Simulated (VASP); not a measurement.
# NaPt2I (C2/m) in VASP: relaxation of the atoms with LDA

Aim: the relaxation of the atoms of NaPt2I with LDA.

All numbers are computed with VASP 6.6.1; they aren't measurements. Logs are shortened: lines on timing, memory, paths and dates and some standing lists are left out, and cuts for length are marked.

## 1. Starting point

It takes space group C2/m (No. 12, monoclinic). The conventional cell has a = 7.877 Å, b = 3.395 Å, c = 7.509 Å, α = 90.00°, β = 120.45°, γ = 90.00°. Na (site symmetry 2/m) is surrounded by 6 Pt at 2.91 to 2.94 Å. Around Pt (site symmetry m) lie 2 I at 2.27 Å. Around I (site symmetry 2/m) lie 4 Pt at 2.27 Å.

The cell was built by a generator and needn't be a form met in nature.

## 2. Relaxation of the atoms, LDA

The input, INCAR:

```
  PREC = Accurate
  ENCUT = 520
  EDIFF = 1E-6
  ISMEAR = 0
  SIGMA = 0.05
  LREAL = F
  LASPH = T
  NELM = 60
  ALGO = Normal
  ISIF = 2
  LWAVE = F
  LCHARG = F
  IBRION = 2
  NSW = 40
  EDIFFG = -0.01
```

The input, KPOINTS:

```
Automatic mesh
0
Gamma
  9 9 4
```

The input, POSCAR:

```
NaPt2I
1.0
    3.9384416000     -1.6976935400      0.0000000000
    3.9384416000      1.6976935400      0.0000000000
   -3.8052266600      0.0000000000      6.4730700400
Na Pt I
1 2 1
Direct
    0.0000000000      0.0000000000      0.5000000000
    0.5690369000      0.5690369000      0.2280440500
    0.4309631000      0.4309631000      0.7719559500
    0.0000000000      0.0000000000      0.0000000000
```

Potentials or basis: VASP PAW LDA potentials, release 64 (Na_pv, Pt, I).

On the command line:

```sh
cat potpaw_LDA.64/Na_pv/POTCAR potpaw_LDA.64/Pt/POTCAR potpaw_LDA.64/I/POTCAR > POTCAR
mpirun -np 1 vasp_std > vasp.out
```

OUTCAR:

```text
PREC = Accurate
   ENCUT = 520
   EDIFF = 1E-6
   ISMEAR = 0
   LREAL = F
   LASPH = T
   NELM = 60
   ISIF = 2
   IBRION = 2
   NSW = 40
   EDIFFG = -0.01

 ion  position               nearest neighbor table
   1  0.000  0.000  0.500-   2 2.91   2 2.91   3 2.91   3 2.91   2 2.94   3 2.94
   2  0.569  0.569  0.228-   4 2.27   4 2.27   1 2.91   1 2.91   1 2.94   3 3.02
   3  0.431  0.431  0.772-   4 2.27   4 2.27   1 2.91   1 2.91   1 2.94   2 3.02
   4  0.000  0.000  0.000-   2 2.27   2 2.27   3 2.27   3 2.27

  LATTYP: Found a base centered monoclinic cell.
 ALAT       =     7.8768832000
 B/A-ratio  =     0.4310571826
 C/A-ratio  =     0.9532561492
 COS(beta)  =    -0.5067765488

  Lattice vectors:

 A1 = (   3.9384416000,  -1.6976935400,   0.0000000000)
 A2 = (   3.9384416000,   1.6976935400,   0.0000000000)
 A3 = (  -3.8052266600,   0.0000000000,   6.4730700400)

Analysis of symmetry for initial positions (statically):
=====================================================================
 Subroutine PRICEL returns:
 Original cell was already a primitive cell.

 Routine SETGRP: Setting up the symmetry group for a
 base centered monoclinic supercell.

 Subroutine GETGRP returns: Found  4 space group operations
 (whereof  4 operations were pure point group operations)
 out of a pool of  4 trial point group operations.

The static configuration has the point symmetry C_2h.

Analysis of symmetry for dynamics (positions and initial velocities):
=====================================================================
 Subroutine PRICEL returns:
 Original cell was already a primitive cell.

 Routine SETGRP: Setting up the symmetry group for a
 base centered monoclinic supercell.

 Subroutine GETGRP returns: Found  4 space group operations
 (whereof  4 operations were pure point group operations)
 out of a pool of  4 trial point group operations.

The dynamic configuration has the point symmetry C_2h.

 Subroutine INISYM returns: Found  4 space group operations
 (whereof  4 operations are pure point group operations),
 and found     1 'primitive' translations

----------------------------------------------------------------------------------------

                                     Primitive cell

  volume of cell :      86.5613

  direct lattice vectors                    reciprocal lattice vectors
     3.938441600 -1.697693540  0.000000000     0.126953768 -0.294517231  0.074630409
     3.938441600  1.697693540  0.000000000     0.126953768  0.294517231  0.074630409
    -3.805226660  0.000000000  6.473070040     0.000000000  0.000000000  0.154486201

  length of vectors
     4.288762711  4.288762711  7.508687347     0.329283094  0.329283094  0.154486201

  position of ions in fractional coordinates (direct lattice)
     0.000000000  0.000000000  0.500000000
     0.569036900  0.569036900  0.228044050
     0.430963100  0.430963100  0.771955950
     0.000000000  0.000000000  0.000000000

  ion indices of the primitive-cell ions
   primitive index   ion index
                 1           1
                 2           2
                 3           3
                 4           4

----------------------------------------------------------------------------------------

 KPOINTS: Automatic mesh

Automatic generation of k-mesh.
 Grid dimensions read from file:
 generate k-points for:    9    9    4

 Generating k-lattice:

  Cartesian coordinates                     Fractional coordinates (reciprocal lattice)
     0.014105974 -0.032724137  0.008292268     0.111111111  0.000000000 -0.000000000
     0.014105974  0.032724137  0.008292268     0.000000000  0.111111111 -0.000000000
     0.000000000  0.000000000  0.038621550     0.000000000  0.000000000  0.250000000

  Length of vectors
     0.036587010  0.036587010  0.038621550

  Shift w.r.t. Gamma in fractional coordinates (k-lattice)
     0.000000000  0.000000000  0.000000000

 Subroutine IBZKPT returns following result:
 ===========================================

 Found     95 irreducible k-points:

 Following reciprocal coordinates:
            Coordinates               Weight
  0.000000  0.000000  0.000000      1.000000
  0.111111  0.000000 -0.000000      4.000000
  0.222222  0.000000  0.000000      4.000000
  0.333333  0.000000  0.000000      4.000000
  0.444444  0.000000  0.000000      4.000000
  0.111111  0.111111 -0.000000      2.000000
[... 16 lines left out ...]
 -0.333333  0.333333  0.000000      2.000000
  0.444444  0.444444  0.000000      2.000000
 [... further k-points ...]
   k-points           NKPTS =     95   k-points in BZ     NKDIM =     95   number of bands    NBANDS=     21
   number of dos      NEDOS =    301   number of ions     NIONS =      4
   total plane-waves  NPLWV =  57344
   dimension x,y,z NGX =    32 NGY =   32 NGZ =   56
   dimension x,y,z NGXF=    64 NGYF=   64 NGZF=  112
   ions per type =               1   2   1
   NGX,Y,Z   is equivalent  to a cutoff of  12.40, 12.40, 12.40 a.u.
   NGXF,Y,Z  is equivalent  to a cutoff of  24.81, 24.81, 24.80 a.u.
 SYSTEM =  unknown system
   PREC   = accura    normal or accurate (medium, high low for compatibility)
   ISTART =      0    job   : 0-new  1-cont  2-samecut
   ICHARG =      2    charge: 1-file 2-atom 10-const
   ISPIN  =      1    spin polarized calculation?
   LNONCOLLINEAR =      F non collinear calculations
   LSORBIT =      F    spin-orbit coupling
   LASPH  =      T    aspherical Exc in radial PAW
   ENCUT  =  520.0 eV  38.22 Ry    6.18 a.u.   7.97  7.97 13.96*2*pi/ulx,y,z
   NELM   =     60;   NELMIN=  2; NELMDL= -5     # of ELM steps
   EDIFF  = 0.1E-05   stopping-criterion for ELM
   LREAL  =      F    real-space projection
   EDIFFG = -.1E-01   stopping-criterion for IOM
   NSW    =     40    number of steps for IOM
   IBRION =      2    ionic relax: 0-MD 1-quasi-New 2-CG
   NFREE  =      1    steps in history (QN), initial steepest desc. (CG)
   ISIF   =      2    stress and relaxation
   ISYM   =      2    0-nonsym 1-usesym 2-fastsym
   POTIM  = 0.5000    time-step for ionic-motion
   TEBEG  =    0.0;   TEEND  =   0.0 temperature during run
   PSTRESS=    0.0 pullay stress
   NELECT =      34.0000    total number of electrons
   NUPDOWN=      -1.0000    fix difference up-down
   EMIN   =  10.00;   EMAX   =-10.00  energy-range for DOS
   EFERMI =   0.00;   METHOD = LEGACY
   ISMEAR =     0;   SIGMA  =   0.05  broadening in eV -4-tet -1-fermi 0-gaus
   EFERMI_NEDOS =   21; number of points for ismear=-14 and -15
   IALGO  =     38    algorithm
   IMIX   =      4    mixing-type and parameters
     AMIX     =   0.40;   BMIX     =  1.00
     AMIX_MAG =   1.60;   BMIX_MAG =  1.00
  volume/ion in A,a.u.               =      21.64       146.04
  Fermi-wavevector in a.u.,A,eV,Ry     =   1.198928  2.265646 19.557403  1.437429
  Thomas-Fermi vector in A             =   2.334804
   LORBIT       =      0    0 simple, 1 ext, 2 COOP (PROOUT), +10 PAW based schemes
   GGA     = CA    functional components
   LHFCALC =     F    Hartree Fock is set to
   AEXX    =    0.0000 exact exchange contribution
   IVDW    =     0    specifies the selected vdW correction
   LEPSILON=     F    determine dielectric tensor
   LRPA    =     F    only Hartree local field effects (RPA)
 conjugate gradient relaxation of ions
 non-spin polarized calculation
 Gauss-broadening in eV      SIGMA  =   0.05
  energy-cutoff  :      520.00
  volume of cell :       86.56
 maximum number of plane-waves:      2358
   NGX = 15   NGY = 15   NGZ = 27

--------------------------------------- Ionic step        1  -------------------------------------------

 number of electron      33.9999996 magnetization

 Free energy of the ion-electron system (eV)
  ---------------------------------------------------
  ext. energy  EPLUGINS =         0.00000000
  ---------------------------------------------------
  free energy    TOTEN  =       -13.08314179 eV

  energy without entropy =      -13.08004014  energy(sigma->0) =      -13.08159097

------------------------ aborting loop because EDIFF is reached ----------------------------------------

  FORCE on cell =-STRESS in cart. coord.  units (eV):
  Direction    XX          YY          ZZ          XY          YZ          ZX
  --------------------------------------------------------------------------------------
  -------------------------------------------------------------------------------------
  Total        1.7080789     27.0128621     19.7340124      0.0000000      0.0000000     -5.6793308
  in kB       31.6150954    499.9852303    365.2598794      0.0000000      0.0000000   -105.1196100
  external PRESSURE =     298.9534017 kB  Pullay stress =       0.0000000 kB
[... 95 lines left out ...]
  FREE ENERGIE OF THE ION-ELECTRON SYSTEM (eV)
  ---------------------------------------------------
  free  energy   TOTEN  =       -16.1200057701 eV

  energy  without entropy=      -16.1175345756  energy(sigma->0) =      -16.11877017

[... ionic steps 4 to 9 ...]

--------------------------------------- Ionic step       10  -------------------------------------------

 number of electron      33.9999996 magnetization

------------------------ aborting loop because EDIFF is reached ----------------------------------------

  FORCE on cell =-STRESS in cart. coord.  units (eV):
  Direction    XX          YY          ZZ          XY          YZ          ZX
  --------------------------------------------------------------------------------------
  -------------------------------------------------------------------------------------
  Total        9.2583622     -2.1114464     -4.9107769      0.0000000      0.0000000      0.8924407
  in kB      171.3644548    -39.0810877    -90.8943279      0.0000000      0.0000000     16.5183226
  external PRESSURE =      13.7963464 kB  Pullay stress =       0.0000000 kB
[... 61 lines left out ...]
  energy  without entropy=      -16.8850965600  energy(sigma->0) =      -16.88558054

--------------------------------------- Ionic step       12  -------------------------------------------

 number of electron      33.9999996 magnetization

 Free energy of the ion-electron system (eV)
  ---------------------------------------------------
  ext. energy  EPLUGINS =         0.00000000
  ---------------------------------------------------
  free energy    TOTEN  =       -16.88607595 eV

  energy without entropy =      -16.88510648  energy(sigma->0) =      -16.88559121

 E-fermi :   5.5082     XC(G=0): -10.6300

 val. band max:        5.4768091035   @ k =   0.0000   0.0000   0.5000
 cond. band min:       5.5229995033   @ k =  -0.2222  -0.0000   0.2500
 fundamental gap:      0.0461903998
 Fermi energy:         5.5081742964

 k-point     1 :       0.0000    0.0000    0.0000
  band No.  band energies     occupation
      1     -16.8929      2.00000
      2     -16.7860      2.00000
      3     -16.7411      2.00000
      4      -8.7389      2.00000
      5      -0.4443      2.00000
      6       0.8236      2.00000
[... 550 lines left out ...]
      5      -1.0842      2.00000
      6       0.8533      2.00000
[... 13 lines left out ...]
     20       8.2950      0.00000
     21      10.6119      0.00000

 [... further k-points ...]

------------------------ aborting loop because EDIFF is reached ----------------------------------------

  FORCE on cell =-STRESS in cart. coord.  units (eV):
  Direction    XX          YY          ZZ          XY          YZ          ZX
  --------------------------------------------------------------------------------------
  -------------------------------------------------------------------------------------
  Total        9.0940359     -2.1115796     -4.9396338      0.0000000      0.0000000      0.7948491
  in kB      168.3229134    -39.0835526    -91.4284444      0.0000000      0.0000000     14.7119843
  external PRESSURE =      12.6036388 kB  Pullay stress =       0.0000000 kB
[... 19 lines left out ...]
  FREE ENERGIE OF THE ION-ELECTRON SYSTEM (eV)
  ---------------------------------------------------
  free  energy   TOTEN  =       -16.8860759526 eV

  energy  without entropy=      -16.8851064758  energy(sigma->0) =      -16.88559121

 reached required accuracy - stopping structural energy minimisation
```

Run time: 12 min. Hardware: 1 thread of Intel Xeon Platinum 8488C (Sapphire Rapids), shared host; peak memory 0.33 GiB.

Results:

```yaml
Free_energy: -16.8861 eV
Energy_gained_by_relaxing: 950.7 meV/atom
Ionic_steps: 12
Pressure_after_relaxing: 1.3 GPa
Largest_force_after_relaxing: 0.004 eV/Å
Band_gap_on_the_k_mesh: none (metal or under the smearing width)
```

Forces in eV/Å, atoms in the order of the input:
```
Na   0.000  0.000  0.000
Pt   0.003  0.000 -0.002
Pt  -0.003  0.000  0.002
I    0.000  0.000  0.000
```

Step by step:
```csv
step,energy change (eV),largest force (eV/Å),pressure (GPa)
1,0.0000,7.1144,29.90
2,-2.7593,2.0614,6.09
3,-3.0369,1.6215,2.37
4,-3.0778,2.2133,0.25
5,-3.1302,1.8425,0.33
6,-3.4738,1.4821,0.15
7,-3.7941,0.3225,1.72
8,-3.8012,0.1387,1.14
9,-3.8028,0.0313,1.29
10,-3.8025,0.0710,1.38
11,-3.8029,0.0119,1.29
12,-3.8029,0.0040,1.26
```

Final structure:
```yaml
crystal:
  lattice:
    - [3.93844, -1.69769, 0.00000]
    - [3.93844, 1.69769, 0.00000]
    - [-3.80523, 0.00000, 6.47307]
  atoms:
    - { symbol: Na, position: [0.00000, 0.00000, 0.50000] }
    - { symbol: Pt, position: [0.64460, 0.64460, 0.33533] }
    - { symbol: Pt, position: [0.35540, 0.35540, 0.66467] }
    - { symbol: I, position: [0.00000, 0.00000, 0.00000] }
```

Levels at points of the mesh, in eV from the Fermi level:
```tsv
k point	band 15	band 16	band 17	band 18	band 19	band 20
(0.00, 0.00, 0.00)	-1.14	-1.02	-0.72	2.04	4.81	5.69
(0.00, 0.00, 0.50)	-1.10	-0.81	-0.03	0.52	1.81	5.13
```

The run has no spin-orbit coupling, so splittings on I, Pt are missing.
